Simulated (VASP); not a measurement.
Method: PBE GGA, VASP's PBE PAW potentials (set 64) (plane waves; VASP).

Input for VASP

INCAR:
```
! general
SYSTEM   =  CdI2
PREC     =  Accurate
ENCUT    =  480
LREAL    =  .FALSE.
LASPH    =  .TRUE.

! electronic loop
EDIFF    =  1E-6
NELM     =  100
ALGO     =  Normal
LMAXMIX  =  4

! smearing
ISMEAR   =  0
SIGMA    =  0.05

! functional
GGA      =  PE

! ions
IBRION   =  2
NSW      =  60
ISIF     =  3
EDIFFG   =  -0.02

! output
LWAVE    =  .FALSE.
LCHARG   =  .FALSE.
```

POSCAR:
```
CdI2
1.0
  4.3485930594   0.0000000000   0.0000000000
 -2.1742965297   3.7659923698   0.0000000000
  0.0000000000   0.0000000000   7.5597991873
Cd I
1 2
Cartesian
  0.0000000000   0.0000000000   0.0000000000
 -0.0000021743   2.5106628352   1.7114011593
  2.1742987040   1.2553295346   5.8483980280
```

### KPOINTS
```
Automatic mesh
0
Gamma
5 5 3
0 0 0
```

POTCAR, in this order: Cd I (PBE.64 set). Program: vasp_std.

**Question.** What will the output report for the number of irreducible k-points (NKPTS), largest plane-wave count, number of space-group operations, FFT grid (NGX, NGY, NGZ)?

**Answer.** 
```yaml
number of irreducible k-points (NKPTS): 12
largest_plane_wave_count: 2997
number_of_space_group_operations: 12
FFT grid (NGX, NGY, NGZ): 32 × 32 × 54
```

The compound is CdI2 in the 1T layered structure. This run relaxes it. Symmetry was kept, so distortions that lower it aren't found. The start is the result of an earlier pass.
